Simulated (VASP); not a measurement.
From VASP inputs to the unnamed code: Na$_{3}$Sb (cubic alkali pnictide (D0_3 / full Heusler))

INCAR

```
NBANDS = 21
EDIFFG = -5E-3
LCHARG = .FALSE.
LREAL = .FALSE.
ENCUT = 600
LWAVE = .FALSE.
EDIFF = 1E-7
LASPH = .TRUE.
IBRION = 2
GGA = PS
ISMEAR = -1
SIGMA = 0.02
PREC = Accurate
ISIF = 3
NSW = 40
NELM = 120
```

KPOINTS

```
KPOINTS created by Atomic Simulation Environment
0
Gamma
6 6 6
0 0 0
```

POSCAR

```
Na Sb
 1.0000000000000000
    -0.0000000000000000    3.7653594107388928    3.7653594107388928
     3.7653594107388928    0.0000000000000000    3.7653594107388928
     3.7653594107388928    3.7653594107388928    0.0000000000000000
 Na  Sb
   3   1
Cartesian
  1.8826797053694464  1.8826797053694464  1.8826797053694464
  5.6480391161083388  5.6480391161083388  5.6480391161083388
  3.7653594107388928  3.7653594107388928  3.7653594107388928
  0.0000000000000000  0.0000000000000000 -0.0000000000000000
```

VASP ran with the recommended PBE PAW datasets (26 valence electrons in the cell).

Q: Write an unnamed-code input for this cell and level of theory.

A: 

```yaml
crystal:
  lattice:
    - [0.0, 3.7653594107, 3.7653594107]
    - [3.7653594107, 0.0, 3.7653594107]
    - [3.7653594107, 3.7653594107, 0.0]
  atoms:
    - { symbol: Na, position: [0.25, 0.25, 0.25] }
    - { symbol: Na, position: [0.75, 0.75, 0.75] }
    - { symbol: Na, position: [0.5, 0.5, 0.5] }
    - { symbol: Sb, position: [0.0, 0.0, 0.0] }
kpoints:
  mp_grid: { grid: [6, 6, 6] }
hamiltonian:
  xc: pbesol
scf:
  occupations: { method: fermi_dirac, width: 0.02 }
relax:
  f_tol: 0.005
  cell: {}
```

Other inputs would serve too.

|  | VASP | unnamed code |
| --- | --- | --- |
| relaxed cell vector lengths | 5.272, 5.272, 5.272 Å | 5.266, 5.266, 5.266 Å |
| relaxed cell volume | 103.61 Å³ | 103.28 Å³ |

The two codes use different PAW datasets and cutoffs. VASP's cell holds 26 valence electrons and the unnamed code's 42.

Time and hardware: the PBEsol relaxation behind this (4 atoms in its input) needed 35 s on one MPI rank of Intel Xeon Platinum 8488C. Launch command: `mpirun -np 1 vasp_std`. The host was shared with other jobs.
